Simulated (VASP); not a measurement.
These are PBE0 hybrid, VASP's PBE PAW potentials (set 64) (plane waves; VASP 6.6.1) values and carry that method's errors.

A VASP calculation is set up with these files.

### INCAR
```
LREAL=F   ! projection in real space or not
ALGO=Normal   ! blocked Davidson
HFRCUT=-1
LASPH=T
ISYM=3
PREC=Accurate
EDIFF=1E-6   ! SCF stop (eV)
ENCUT=520
PRECFOCK=Fast
LMAXMIX=4
GGA=PE
SIGMA=0.05   ! width (eV)
LWAVE=F
LCHARG=F
SYSTEM=YN
ISIF=2   ! forces and stress, cell fixed
NELM=60
LHFCALC=T
AEXX=0.25
ISMEAR=0   ! Gaussian
```

### KPOINTS
```
Automatic mesh
0
Gamma
8 8 8
0 0 0
```

### POSCAR
```
YN
1
    0.0000000000     2.4276688475     2.4276688475
    2.4276688475     0.0000000000     2.4276688475
    2.4276688475     2.4276688475     0.0000000000
Y N
1 1
Direct
  0.0000000000   0.0000000000   0.0000000000
  0.5000000000   0.5000000000   0.5000000000
```

POTCAR, in this order: Y_sv N (PBE.64 set). Program: vasp_std. Read from the step before: WAVECAR.

Output of the run:

**OUTCAR**
```
 ion  position               nearest neighbor table
   1  0.000  0.000  0.000-   2 2.43   2 2.43   2 2.43   2 2.43   2 2.43   2 2.43
   2  0.500  0.500  0.500-   1 2.43   1 2.43   1 2.43   1 2.43   1 2.43   1 2.43
  LATTYP: Found a face centered cubic cell.
 ALAT       =     4.8553376950
 Subroutine PRICEL returns:
 Original cell was already a primitive cell.
 Subroutine GETGRP returns: Found 48 space group operations
The static configuration has the point symmetry O_h .
The dynamic configuration has the point symmetry O_h .
 Subroutine INISYM returns: Found 48 space group operations
 Subroutine IBZKPT returns following result:
 Found     29 irreducible k-points:

 Following reciprocal coordinates:
            Coordinates               Weight
  0.000000  0.000000  0.000000      1.000000
  0.125000  0.000000  0.000000      8.000000
  0.250000  0.000000  0.000000      8.000000
  0.375000  0.000000  0.000000      8.000000
  0.500000  0.000000  0.000000      4.000000
  0.125000  0.125000  0.000000      6.000000
  0.250000  0.125000  0.000000     24.000000
  0.375000  0.125000  0.000000     24.000000
  0.500000  0.125000  0.000000     24.000000
 -0.375000  0.125000  0.000000     24.000000
 -0.250000  0.125000  0.000000     24.000000
 -0.125000  0.125000  0.000000     12.000000
  0.250000  0.250000  0.000000      6.000000
  0.375000  0.250000  0.000000     24.000000
  0.500000  0.250000  0.000000     24.000000
 -0.375000  0.250000  0.000000     24.000000
 -0.250000  0.250000  0.000000     12.000000
  0.375000  0.375000  0.000000      6.000000
  0.500000  0.375000  0.000000     24.000000
 -0.375000  0.375000  0.000000     12.000000
  0.500000  0.500000  0.000000      3.000000
  0.375000  0.250000  0.125000     24.000000
  0.500000  0.250000  0.125000     48.000000
 -0.375000  0.250000  0.125000     24.000000
...
```

### OSZICAR
```
       N       E                     dE             d eps       ncg     rms          rms(c)
DAV:   1    -0.227079874799E+02   -0.22708E+02   -0.39458E-01   696   0.558E+00    0.156E+00
DAV:   2    -0.227115601595E+02   -0.35727E-02   -0.23948E-02   828   0.167E+00    0.132E+00
DAV:   3    -0.227091324488E+02    0.24277E-02   -0.83861E-03   800   0.789E-01    0.119E+00
DAV:   4    -0.227088975746E+02    0.23487E-03   -0.13132E-03  1004   0.305E-01    0.806E-01
DAV:   5    -0.227086414330E+02    0.25614E-03   -0.44579E-04   812   0.165E-01    0.443E-01
DAV:   6    -0.227086149259E+02    0.26507E-04   -0.95037E-05   820   0.798E-02    0.242E-01
DAV:   7    -0.227085975553E+02    0.17371E-04   -0.12883E-05  1040   0.335E-02    0.149E-01
DAV:   8    -0.227085944741E+02    0.30812E-05   -0.68327E-06   976   0.213E-02    0.969E-02
DAV:   9    -0.227085940608E+02    0.41329E-06   -0.13369E-06   516   0.125E-02
   1 F= -.22708594E+02 E0= -.22708594E+02  d E =-.493696E-21
```

OUTCAR:
```
------------------------ aborting loop because EDIFF is reached ----------------------------------------
  FORCE on cell =-STRESS in cart. coord.  units (eV):
  Direction    XX          YY          ZZ          XY          YZ          ZX
  --------------------------------------------------------------------------------------
  Total        0.4655961      0.4655961      0.4655961      0.0000000      0.0000000      0.0000000
  in kB       26.0688343     26.0688343     26.0688343      0.0000000      0.0000000      0.0000000
  external PRESSURE =      26.0688343 kB  Pullay stress =       0.0000000 kB
  volume of cell :       28.62
      direct lattice vectors                 reciprocal lattice vectors
     0.000000000  2.427668848  2.427668848    -0.205958898  0.205958898  0.205958898
     2.427668848  0.000000000  2.427668848     0.205958898 -0.205958898  0.205958898
     2.427668848  2.427668848  0.000000000     0.205958898  0.205958898 -0.205958898
 POSITION                                       TOTAL-FORCE (eV/Angst)
 -----------------------------------------------------------------------------------
      0.00000      0.00000      0.00000        -0.000000     -0.000000     -0.000000
      2.42767      2.42767      2.42767         0.000000      0.000000      0.000000
 -----------------------------------------------------------------------------------
    total drift:                               -0.000000     -0.000000     -0.000000
  FREE ENERGIE OF THE ION-ELECTRON SYSTEM (eV)
  ---------------------------------------------------
  free  energy   TOTEN  =       -22.7085940608 eV

  energy  without entropy=      -22.7085940608  energy(sigma->0) =      -22.70859406

  exchange ACFDT corr.  =         0.00000000  see jH, gK, PRB 81, 115126
```
(Selected blocks of OUTCAR.)

The compound is YN in the rock salt structure. This cell is one point of a volume scan, at 0.97 of the reference volume. The cell's shape comes from a PBE relaxation.
